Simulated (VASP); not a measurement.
Here is the system:

```
CELL_PARAMETERS angstrom
      1.65738    -2.87066     0.00000
      1.65738     2.87066     0.00000
      0.00000     0.00000    13.18065
ATOMIC_POSITIONS crystal
  W  0.33333 0.66667 0.25000
  W  0.66667 0.33333 0.75000
  Se 0.33333 0.66667 0.87920
  Se 0.66667 0.33333 0.37920
  Se 0.66667 0.33333 0.12080
  Se 0.33333 0.66667 0.62080
```

Computed with vdW-DF-cx, VASP's PBE PAW potentials (set 64) (plane waves; VASP). Settings: 520 eV cut-off, 8×8×2 Γ-centred mesh, Gaussian smearing of 0.050 eV, potentials W_sv Se.

### Question
The ions and cell shape at fixed volume are relaxed. Give the cell that the relaxation ends in.

### Answer

```
CELL_PARAMETERS angstrom
      1.64755    -2.85363     0.00000
      1.64755     2.85363     0.00000
      0.00000     0.00000    13.33841
ATOMIC_POSITIONS crystal
  W  0.33333 0.66667 0.25000
  W  0.66667 0.33333 0.75000
  Se 0.33333 0.66667 0.87626
  Se 0.66667 0.33333 0.37626
  Se 0.66667 0.33333 0.12374
  Se 0.33333 0.66667 0.62374
```
Space group P6_3/mmc (194), at a tolerance of 0.03 Å.

### Question
How much energy does the relaxation gain?

### Answer
The energy (σ→0) changes by -5.2 meV/atom, in 5 ionic steps.

```json
[
 {"step": "1", "E(σ→0) (eV)": "-32.0714", "max force (eV/Å)": "0.445", "pressure (GPa)": "-3.93", "volume (Å³)": "125.42"},
 {"step": "2", "E(σ→0) (eV)": "-32.0907", "max force (eV/Å)": "0.032", "pressure (GPa)": "-2.15", "volume (Å³)": "125.42"},
 {"step": "3", "E(σ→0) (eV)": "-32.0907", "max force (eV/Å)": "0.049", "pressure (GPa)": "-2.22", "volume (Å³)": "125.42"},
 {"step": "4", "E(σ→0) (eV)": "-32.0986", "max force (eV/Å)": "0.025", "pressure (GPa)": "-1.73", "volume (Å³)": "125.42"},
 {"step": "5", "E(σ→0) (eV)": "-32.1026", "max force (eV/Å)": "0.009", "pressure (GPa)": "-1.04", "volume (Å³)": "125.42"}
]
```

The compound is WSe2 in the 2H layered structure. This cell is one point of a volume scan, at 1.03 of the reference volume. Symmetry was kept, so distortions that lower it aren't found.
